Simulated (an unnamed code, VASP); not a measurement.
SiGeH2 in VASP and in the unnamed code

```xyz
4
Lattice="4.0274 0.0000 0.0000 -2.0137 3.4195 0.0000 0.0000 0.0000 32.0000" Properties=species:S:1:pos:R:3 pbc="T T T"
Si    0.0000    2.2734   16.3471
Ge    2.0137    1.1464   15.6323
H     0.0000    2.2720   17.8477
H     2.0137    1.1471   14.0829
```

Change from the starting cell: strain along x +0.020, atoms relaxed.

Alike in both runs: functional PBE; dispersion D3(BJ); k mesh 9 × 9 × 1; occupations gaussian, width 0.02 eV; no spin polarisation.

The unnamed code relaxed the structure, and its values are those at the end. VASP's run is a single point on that final structure, the one shown.

|  | VASP | unnamed code |
| --- | --- | --- |
| version | VASP 6.6.1 | unnamed code |
| potentials or method | VASP PAW PBE potentials, release 64 (Si, Ge_d, H) | scalar-relativistic, plane waves, PAW |
| plane-wave cutoff (eV) | 520 | 420 |
| valence electrons in the cell | 20 | 20 |

VASP gave:

* gap on the k mesh at the Fermi level (eV): 1.66
* least direct gap on the mesh (eV): 1.66
* rms of the force components (eV/Å): 0.012

Q: Which values does the unnamed code return?

A: gap on the k mesh at the Fermi level (eV): 1.66; least direct gap on the mesh (eV): 1.66; rms of the force components (eV/Å): 0.002.

The functional is the same, so the differences come from potentials, cutoffs and numerics. The unnamed code warned: «stress_scf_threshold_loose».
